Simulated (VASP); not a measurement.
All values below come from PBE GGA, VASP's PBE PAW potentials (set 64) (plane waves; VASP 6.6.1).

Input for VASP

POSCAR:
```
SrTe
6.724920
  0.0000000000   0.5000000350   0.5000000350
  0.5000000350   0.0000000000   0.5000000350
  0.5000000350   0.5000000350   0.0000000000
Sr Te
1 1
Cartesian
  0.0000000000   0.0000000000   0.0000000000
  0.5000000350   0.5000000350   0.5000000350
```

**INCAR**
```
SYSTEM=SrTe
PREC=Accurate; ENCUT=520; LREAL=.False.
LASPH=.True.; ICHARG=11
EDIFF=1E-6; NELM=100; ALGO=Normal
LMAXMIX=4
ISMEAR=0; SIGMA=0.05
GGA=PE
LWAVE=.False.; LCHARG=.False.
```

KPOINTS:
```
k-points along high-symmetry lines
15
Line-mode
Reciprocal
  0.000000   0.000000   0.000000 ! GAMMA
  0.500000   0.000000   0.500000 ! X

  0.500000   0.000000   0.500000 ! X
  0.625000   0.250000   0.625000 ! U

  0.375000   0.375000   0.750000 ! K
  0.000000   0.000000   0.000000 ! GAMMA

  0.000000   0.000000   0.000000 ! GAMMA
  0.500000   0.500000   0.500000 ! L

  0.500000   0.500000   0.500000 ! L
  0.500000   0.250000   0.750000 ! W

  0.500000   0.250000   0.750000 ! W
  0.500000   0.000000   0.500000 ! X
```

POTCAR, in this order: Sr_sv Te (PBE.64 set). Program: vasp_std. Read from the step before: CHGCAR.

What VASP printed:

### OUTCAR
```
 ion  position               nearest neighbor table
   1  0.000  0.000  0.000-   2 3.36   2 3.36   2 3.36   2 3.36   2 3.36   2 3.36
   2  0.500  0.500  0.500-   1 3.36   1 3.36   1 3.36   1 3.36   1 3.36   1 3.36
  LATTYP: Found a face centered cubic cell.
 ALAT       =     6.7249204704
 Subroutine PRICEL returns:
 Original cell was already a primitive cell.
 Subroutine GETGRP returns: Found 48 space group operations
The static configuration has the point symmetry O_h .
The dynamic configuration has the point symmetry O_h .
 Subroutine INISYM returns: Found 48 space group operations
   k-points           NKPTS =     90   k-points in BZ     NKDIM =     90   number of bands    NBANDS=     12
   number of dos      NEDOS =    301   number of ions     NIONS =      2
   total plane-waves  NPLWV =  46656
   dimension x,y,z NGX =    36 NGY =   36 NGZ =   36
   dimension x,y,z NGXF=    72 NGYF=   72 NGZF=   72
   ions per type =               1   1
   PREC   = accura    normal or accurate (medium, high low for compatibility)
   ISTART =      0    job   : 0-new  1-cont  2-samecut
   ICHARG =     11    charge: 1-file 2-atom 10-const
   ISPIN  =      1    spin polarized calculation?
   LNONCOLLINEAR =      F non collinear calculations
   LSORBIT =      F    spin-orbit coupling
   INIWAV =      1    electr: 0-lowe 1-rand  2-diag
   ENCUT  =  520.0 eV  38.22 Ry    6.18 a.u.   8.84  8.84  8.84*2*pi/ulx,y,z
...
```

OSZICAR:
```
       N       E                     dE             d eps       ncg     rms          rms(c)
DAV:   1     0.733178818791E+02    0.73318E+02   -0.69751E+03  2160   0.115E+03
DAV:   2    -0.218569199401E+01   -0.75504E+02   -0.70724E+02  2576   0.204E+02
DAV:   3    -0.697793312736E+01   -0.47922E+01   -0.47128E+01  3204   0.457E+01
DAV:   4    -0.717904372772E+01   -0.20111E+00   -0.20082E+00  3264   0.849E+00
DAV:   5    -0.718183280206E+01   -0.27891E-02   -0.27888E-02  2908   0.103E+00
DAV:   6    -0.718188703617E+01   -0.54234E-04   -0.54231E-04  3032   0.123E-01
DAV:   7    -0.718188770369E+01   -0.66752E-06   -0.66753E-06  2916   0.156E-02
   1 F= -.71818877E+01 E0= -.71818877E+01  d E =-.552325E-22
```

OUTCAR:
```
 val. band max:        2.6495674611   @ k =   0.0000   0.0000   0.0000

 cond. band min:       4.4163386759   @ k =   0.5000   0.0000   0.5000



 k-point     1 :       0.0000    0.0000    0.0000
  band No.  band energies     occupation
      1     -32.1071      2.00000
      2     -14.0911      2.00000
      3     -14.0911      2.00000
      4     -14.0911      2.00000
      5      -7.2415      2.00000
      6       2.6496      2.00000
      7       2.6496      2.00000
      8       2.6496      2.00000
      9       5.3768      0.00000
     10       5.9446      0.00000
     11       5.9447      0.00000
     12       5.9450      0.00000

 k-point     2 :       0.0357    0.0000    0.0357
  band No.  band energies     occupation
      1     -32.1070      2.00000
      2     -14.0924      2.00000
      3     -14.0914      2.00000
      4     -14.0914      2.00000
      5      -7.2327      2.00000
      6       2.5449      2.00000
      7       2.6315      2.00000
      8       2.6315      2.00000
      9       5.4614      0.00000
     10       5.9127      0.00000
     11       5.9914      0.00000
     12       5.9914      0.00000

 k-point     3 :       0.0714    0.0000    0.0714
  band No.  band energies     occupation
      1     -32.1068      2.00000
      2     -14.0962      2.00000
      3     -14.0925      2.00000
      4     -14.0925      2.00000
      5      -7.2070      2.00000
      6       2.2828      2.00000
      7       2.5810      2.00000
      8       2.5810      2.00000
      9       5.6461      0.00000
     10       5.8228      0.00000
     11       6.1272      0.00000
     12       6.1272      0.00000

 k-point     4 :       0.1071    0.0000    0.1071
  band No.  band energies     occupation
      1     -32.1065      2.00000
      2     -14.1022      2.00000
      3     -14.0943      2.00000
      4     -14.0943      2.00000
      5      -7.1669      2.00000
      6       1.9535      2.00000
      7       2.5072      2.00000
...
```

The density is held fixed in this step, so its total energy and stress have no physical meaning. Unless said otherwise, spin-orbit coupling is left out, though it shifts the bands of the heavy elements here.

The compound is SrTe in the rock salt structure. It was relaxed first.
